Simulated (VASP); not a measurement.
All values below come from PBEsol GGA, VASP's PBE PAW potentials (set 64) (plane waves; VASP). For the first row: Numerical set-up: 400 eV cut-off, 6×6×4 Γ-centred mesh, tetrahedra with Blöchl corrections, potentials Al In_d Sb.

```csv
system,energy (eV/atom)
AlInSb2 (space group P-4m2),-4.1318
Al (fcc),-4.0930
In (bct),-2.9843
Sb (a7),-4.5604
```

The references are the elements' solids at the same level; no temperature or zero-point terms are added.     Spin-orbit coupling is left out.

### Question
What is the formation energy per atom of AlInSb$_{2}$?

### Answer
The references average (1×(-4.0930) + 1×(-2.9843) + 2×(-4.5604))/4 = -4.0495 eV, so the formation energy is -4.1318 − (-4.0495) = -0.082 eV/atom.
